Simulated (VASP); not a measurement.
ZnTe (zinc blende): the mBJ gap over mesh and path against the volume, with the cell scaled uniformly; LDA's own equilibrium is at 26.977 Å³/atom. VASP (PAW), 400 eV cut-off, 9×9×9 Γ-centred mesh, Gaussian smearing of 0.050 eV, potentials Zn Te. mBJ is a potential without an energy functional, so only the levels count.  Fit the value as a straight line in ln V.

| V (Å³/atom) | mBJ gap over mesh and path (eV) |
|---|---|
| 24.549 | 2.554 |
| 25.359 | 2.650 |
| 26.168 | 2.737 |
| 26.977 | 2.686 |
| 27.787 | 2.553 |
| 28.596 | 2.426 |

Problem. Fit the rows as the text says and predict the value at 23.74. Does a straight line suit these rows?

Solution. The slope against ln V is -0.88 eV, but it is no deformation potential: on compression the gap first rises and then falls, as the lowest conduction state moves from Γ to another k-point, so the line mixes two different gaps. The line misses the rows by up to 0.124 and gives 2.699 at 23.74. The run gave 2.446, -0.253 from the line, so a single line doesn't suit this gap, within the rows or beyond them. Each side of the peak needs its own fit.

Left out are failed runs and those whose mesh is unfit for this quantity.

The compound is ZnTe in the zinc blende structure.
